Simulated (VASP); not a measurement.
Level of theory: LDA (Ceperley-Alder, Perdew-Zunger), VASP's LDA PAW potentials (set 64) (plane waves; VASP).

VASP input:

**INCAR**
```
ALGO=Normal
EDIFF=1E-6
EDIFFG=-0.02
ENCUT=500
IBRION=2
ISIF=3
ISMEAR=1
LASPH=.True.
LCHARG=.False.
LMAXMIX=6
LREAL=.False.
LWAVE=.False.
NELM=100
NSW=40
PREC=Accurate
PSTRESS=450
SIGMA=0.1
SYSTEM=WSi2
```

### KPOINTS
```
Automatic mesh
0
Gamma
14 14 14
0 0 0
```

File POSCAR:
```
WSi2
1
   -1.5161143297     1.5161143297     3.7413836611
    1.5161143297    -1.5161143297     3.7413836611
    1.5161143297     1.5161143297    -3.7413836611
Si W
2 1
Direct
  0.6674239975   0.6674239975   0.0000000000
  0.3325760025   0.3325760025   0.0000000000
  0.0000000000   0.0000000000   0.0000000000
```

POTCAR, in this order: Si W_sv (LDA.64 set). Program: vasp_std.

Unless said otherwise, spin-orbit coupling is left out, though it shifts the bands of the heavy elements here.

Question: Estimate the energy per atom (σ→0), band gap (on the k-mesh).

Answer: 
```
Item                                                         Value
------------------------  ----------------------------------------
energy per atom (σ→0)                               -8.905 eV/atom
band gap (on the k-mesh)  none (metal, semimetal or under 0.01 eV)
```

File OSZICAR:
```
...
DAV:   6    -0.268393448120E+02    0.63322E+00   -0.25310E+00  8818   0.133E+01    0.142E+01
DAV:   7    -0.267307460587E+02    0.10860E+00   -0.13207E-01  8209   0.261E+00    0.485E+00
DAV:   8    -0.267146382424E+02    0.16108E-01   -0.20441E-02  9588   0.119E+00    0.282E-01
DAV:   9    -0.267141231656E+02    0.51508E-03   -0.74286E-04  8594   0.254E-01    0.153E-01
DAV:  10    -0.267140061177E+02    0.11705E-03   -0.18826E-04  9224   0.140E-01    0.467E-02
DAV:  11    -0.267140037536E+02    0.23642E-05   -0.18453E-05  8923   0.347E-02    0.151E-02
DAV:  12    -0.267140037462E+02    0.73824E-08   -0.54372E-07  5165   0.621E-03
   1 F= -.17052203E+02 E0= -.17052068E+02  d E =-.170522E+02
```

The compound is WSi2 in the MoSi2 type structure. It was relaxed first under an external pressure of 45 GPa, and this run's pressure is 44.86 GPa. Because PSTRESS is set, F and E0 in the last line of OSZICAR include the pressure-volume term (they are enthalpies), while the energy per atom in the table leaves it out.
